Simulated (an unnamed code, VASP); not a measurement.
# SiTe2 in two plane-wave programs, part 2 of 2

One calculation is typed for both programs; each brings its own data sets. How far apart do they land? The cell is taken from a series of runs on this material, whose earlier steps may have relaxed, scaled, displaced or heated it; both programs get it as it stands.

VASP 6.6.1 and the unnamed code.

So far: Set-up; VASP: zone-centre phonons, PBEsol.

### 3. The unnamed code: zone-centre phonons, PBEsol

Level of this step: the unnamed code beside VASP: Kohn-Sham DFT, plane waves, PBEsol (unnamed code).

The unnamed code runs on its PAW soft_1 files.

The same cell, functional, mesh and smearing now go to the unnamed code, which takes its cutoff from its data sets.

input.yaml

```yaml
crystal:
  lattice:
    - [3.7770019493, 0.0, 0.0]
    - [-1.8885009747, 3.2709796383, 0.0]
    - [0.0, 0.0, 30.424]
  atoms:
    - { symbol: Si, position: [0.0, 0.0, 0.328687878] }
    - { symbol: Te, position: [0.3333333333, 0.6666666667, 0.3815202449] }
    - { symbol: Te, position: [0.6666666667, 0.3333333333, 0.2758555111] }
  periodic: [true, true, false]
kpoints:
  mp_grid: { grid: [15, 15, 1] }
hamiltonian:
  xc: pbesol
  pseudopotentials: { kind: paw, paw: { folder: soft_1 }, xc_functional: pbe }
scf:
  occupations: { method: methfessel_paxton, width: 0.2 }
output:
  eigenvalues: true
phonons:
  method: dfpt
```

The run is started by

```bash
$ dft run input.yaml --threads 8 --pin off --max-ram 16384MiB --backend cpu --events-out ev --progress --plain --runs-dir out
```

Numbers of over 12 decimals in the logs are rounded to 6 here.

What it wrote:

```text
Warning: crystal.symmetry: narrowed to the stabiliser of the run's FFT grids — unitary ops 12 → 6. A phonons.method: dfpt run fills in the rows of the dynamical matrix that it does not solve by its symmetry operations, which is exact only for operations that map its FFT grids onto themselves: filled in by any other, the frequencies could depend on the order in which like atoms are typed, or, by more than the grids' own error, on where the crystal sits among the grids' points. Excluded: 6 operations. The run can therefore solve more perturbations, solve them on more k-points, or both, and cost more. [rest of the remark cut]
Engine: dft, aarch64-unknown-linux-gnu
Pseudopotentials: kind: paw
Pseudopotential: Si, paw, valence charge 4, recommended cutoff 420 eV (normal), soft_1/Si.paw
Pseudopotential: Te, paw, valence charge 16, recommended cutoff 420 eV (normal), soft_1/Te.paw
Functional definition: PBEsol
  exchange = pbesol_x
  correlation = pbesol_c
Crystal: 3 atoms, lattice volume = 375.873 Å³
Basis set: ecut = 420 eV, 7361 PW (Γ), exchange–correlation on 54×54×432 points (8 copies of the dense FFT grid, shifted against one another)
Bands: 22, of which v1, the nominal top of the filled ones, is band 18 counted from 1 (17 counted from 0)
Symmetry: 12 space group operations
k-points: 64 of 225 (irreducible under 2 space group operations, time reversal used)
Non-local potential: Si, projectors of the file, l = 0: 2, l = 1: 2, l = 2: 1
Non-local potential: Te, projectors of the file, l = 0: 2, l = 1: 2, l = 2: 2, l = 3: 1
PAW form: soft (Blöchl's): semilocal exchange-correlation on the pseudo side does not see the compensation charge
PAW frozen core: Si, regenerated for the run's functional, and the local potential with it (the file was generated under x = pbe(κ = 0.804, μ = 0.219515), c = pbe(β = 0.066725))
PAW frozen core: Te, regenerated for the run's functional, and the local potential with it (the file was generated under x = pbe(κ = 0.804, μ = 0.219515), c = pbe(β = 0.066725))
PAW one-centre angular grid: Si, 110 points (default); XC on 64 Gauss nodes
PAW one-centre angular grid: Te, 590 points (default); XC on 64 Gauss nodes
Initial density: superposition of atomic densities (neutral atoms: chi_scale 0, normalization atom)
Initial wavefunctions: pseudopotential atomic-orbital guess
Functional: x = pbesol(κ = 0.804, μ = 0.123457), c = pbesol(β = 0.046)
iter 1 solved again at ethr=1.46e-3 eV; its pass at ethr=3.10e-3 eV (dr2=5.26e-1 eV) is discarded
SCF iter   1: F=—  HF=-14424.669488 eV  |F-HF|=—  |Δ(HF+E_count)|=         —  Δρ=9.67e-3  dr2=5.36e-1  ethr=1.46e-3  ⟨swp⟩=1.6  Hψ=14079  notcnv=0
preconditioner: auto → LDOS  [metal: Δε(μ)=0.013 eV  Ē_g=8.525 eV  σ=0.200 eV  W_gap=0.05  n_scr=16 (ndim 8)  ℏωp=7.7 eV  f_vac=0.747  D(μ)=1.51/eV (n_scr^D=8)  β→1.0]
SCF iter   2: F=—  HF=-14424.587293 eV  |F-HF|=—  |Δ(HF+E_count)|=   8.22e-2  S|Δr|=    0.00e0  Δρ=3.42e-3  dr2=1.46e-1  ethr=1.46e-3  ⟨swp⟩=4.6  Hψ=3580  notcnv=0
SCF iter   3: F=—  HF=-14424.564546 eV  |F-HF|=—  |Δ(HF+E_count)|=   2.27e-2  S|Δr|=    0.00e0  Δρ=1.64e-3  dr2=2.19e-2  ethr=4.05e-4  ⟨swp⟩=3.8  Hψ=4090  notcnv=0
SCF iter   4: F=—  HF=-14424.559621 eV  |F-HF|=—  |Δ(HF+E_count)|=   4.93e-3  S|Δr|=    0.00e0  Δρ=2.72e-4  dr2=7.61e-4  ethr=6.09e-5  ⟨swp⟩=3.6  Hψ=3062  notcnv=0
SCF iter   5: F=—  HF=-14424.559492 eV  |F-HF|=—  |Δ(HF+E_count)|=   1.29e-4  S|Δr|=    0.00e0  Δρ=7.62e-5  dr2=4.10e-5  ethr=2.11e-6  ⟨swp⟩=3.8  Hψ=3226  notcnv=0
SCF iter   6: F=—  HF=-14424.559482 eV  |F-HF|=—  |Δ(HF+E_count)|=   9.40e-6  S|Δr|=    0.00e0  Δρ=1.28e-5  dr2=6.43e-7  ethr=1.14e-7  ⟨swp⟩=3.9  Hψ=3594  notcnv=0
SCF iter   7: F=—  HF=-14424.559526 eV  |F-HF|=—  |Δ(HF+E_count)|=   4.34e-5  S|Δr|=    0.00e0  Δρ=3.03e-6  dr2=3.89e-8  ethr=1.79e-9  ⟨swp⟩=3.1  Hψ=3014  notcnv=0
SCF iter   8: F=—  HF=-14424.559526 eV  |F-HF|=—  |Δ(HF+E_count)|=   6.28e-8  S|Δr|=    0.00e0  Δρ=4.07e-7  dr2=5.68e-10  ethr=1.08e-10  ⟨swp⟩=3.2  Hψ=3147  notcnv=0
SCF iter   9: F=—  HF=-14424.559526 eV  |F-HF|=—  |Δ(HF+E_count)|=   8.70e-9  S|Δr|=    0.00e0  Δρ=8.09e-8  dr2=2.45e-11  ethr=1.58e-12  ⟨swp⟩=4.1  Hψ=3460  notcnv=0
SCF iter  10: F=-14424.559526 eV  HF=-14424.559526 eV  |F-HF|=1.82e-11  |Δ(HF+E_count)|=  9.31e-10  S|Δr|=    0.00e0  Δρ=9.12e-9  dr2=4.40e-13  ethr=1.00e-12  ⟨swp⟩=14.8  Hψ=10634  notcnv=0
SCF 1 converged in 10 iterations: F = -14424.559526 eV  dr2 = 4.40e-13
  greatest PAW one-centre occupation: 0.998 electrons in one spin orbital (limit 2), on the Te atom at site 2 (counted from 0), in its partial waves of l = 2
DFPT response loops at Γ: preconditioner auto → none (partly filled bands, converged f_vac=0.751); β = 0.50; Broyden in place of MSR1
SCF converged after 10 iterations
Stability not checked: this state was not tested for a lower state beside it, because cold or Methfessel-Paxton smearing, or corrected tetrahedra, fill the levels in a way that the test cannot read (fill_not_monotonic; see scf.lower_state_search)
Free energy (F): -14424.559526 eV
Harris-Foulkes:  -14424.559526 eV  (|F-HF|=1.82e-11)
Internal energy: -14424.559153 eV  (E = F + TS)
E sigma→0 (E₀):  -14424.559433 eV
Entropy (-TS):   -0.000373 eV (-0.124 meV/atom)
Fermi energy:    -4.960167 eV
--- Per-component energies (eV) ---
  E_band       = -992.040542
  E_kinetic    = 386.563628
  E_local      = -57988.402098  (includes V_loc(G=0)·N_el)
  E_nonlocal   = 157.909677
  E_hartree    = 28748.626639
  E_xc         = -299.092263
  E_vxc        = -251.766978  (∫ρ·V_xc dr)
  E_paw        = -9684.332853  (= ΣΔE_a)
  E_vpaw       = -793.598258  (= ΣTr[D̂ρ^β])
  E_aug_tail   = 0.000214  (compensation charges beyond the density's cutoff)
  E_ewald      = 24253.386719
  E_core_change = 0.781183  (= ΣΔE_core)
  E_smearing   = -0.000373  (= −TS)
  E_closure    = 0.000000  (closes the sum)
  Σ components = -14424.559526   (vs F -14424.559526, Δ=0.00e0)
--- Band table (eV; the first three rows and the last of 64) ---
  k-point 0: bands = [... 14 lower, -5.5065, -5.5065, -4.9198, -4.9198, -3.5603, -1.8824, -1.6265, -1.6265]
  k-point 1: bands = [... 14 lower, -6.1843, -5.7758, -5.2271, -4.7791, -3.1339, -1.8576 (-1.8576°), -1.5577, -1.4359]
  k-point 2: bands = [... 14 lower, -6.6852, -6.2353, -5.9781, -4.6971, -2.9638, -1.8880, -1.3296, -0.7325]
  k-point 63: bands = [... 14 lower, -8.8257, -7.9620, -6.9146, -5.7475, -3.7434, -1.8334, -0.4620, 0.1277]
  ° read free of the cell's end (the report's vacuum.weakly_bound_levels)
--- Phonons (Γ-DFPT): 6 representative perturbations + reference, on 64 of 225 k-points (Σ response iterations 22) ---
  ASR residual: 3.472e-5 → 0.000e0 eV/Å²; symmetrization residual: 1.057e-5 eV/Å²
  The last average, over the group as it would stand without the narrowing to the FFT grids, took up to 5.693e-7 eV/Å² of the zone centre's force constants
  ASR residual per site (eV/Å²): 3.47e-5 8.50e-6 7.48e-6
  Γ frequencies (cm⁻¹): 0.00 0.00 0.00 81.03 81.03 146.05 202.52 202.52 305.28
  non-analytic LO–TO correction: not included (Born effective charges unavailable; polar crystals: no LO–TO splitting at Γ)
```

It took 42 s on 8 threads of Arm Neoverse V2, shared host; peak memory 2.1 GiB.

### 4. Side by side

Known differences besides the potentials themselves: the unnamed code cuts the interaction across the vacuum, VASP repeats the sheet without a dipole correction; the data sets hold 36 valence electrons in the unnamed code (on its PAW soft_1 files) and 16 in VASP; the cutoff is 420 eV in the unnamed code and 500 eV in VASP; the unnamed code makes its cores anew for this functional, VASP keeps those of its PBE data sets. Total energies have different zeros and are not compared.

Compared:

```
                  quantity  unnamed  VASP  difference
optical mode 1 to 2 (cm⁻¹)    81.0   81.7     -0.84 %
     optical mode 3 (cm⁻¹)   146.1  146.8     -0.50 %
optical mode 4 to 5 (cm⁻¹)   202.5  205.8     -1.61 %
     optical mode 6 (cm⁻¹)   305.3  307.7     -0.77 %
```

Modes are paired by rising frequency, not by their patterns, so a pair may set unlike modes beside each other; they are those without the splitting of longitudinal modes. Where the cell holds vacuum, a pressure given here is an average over it and none of the material.

### 5. What came out

| Quantity | Value |
| --- | --- |
| r.m.s. difference of the optical zone-centre modes, each program's sorted by frequency (zone-centre phonons, PBEsol) | 2.2 cm⁻¹ |
| difference in optical mode 4 to 5 (zone-centre phonons, PBEsol) | -1.6 % |

**Reading.** The r.m.s. difference of the optical zone-centre modes, each program's sorted by frequency is 2.2 cm⁻¹ (zone-centre phonons, PBEsol). The data sets hold unlike numbers of valence electrons (36 in the unnamed code and 16 in VASP), so part of the differences may come from the potentials. Among the rows given in per cent, the largest difference of the zone-centre phonons, PBEsol pair is in optical mode 4 to 5, -1.6 %. Such differences can come from data sets, numerical settings and the points named under the comparisons, not from the functional's error against experiment.

[Lines on the potential files, build, host, timing and source positions are cut from VASP's logs without a mark.]

[Logs are printed without paths, hosts, clocks, repeated set-up lines and the standing remarks that a program may print on its own settings, such as how far it seeks lower states.]

[Hosts, paths, dates, database ids (printed as entryN), source tags and the programs' standing remarks are cut or masked in the printed files.]

[VASP runs that did not converge can be left out without a line of their own.]
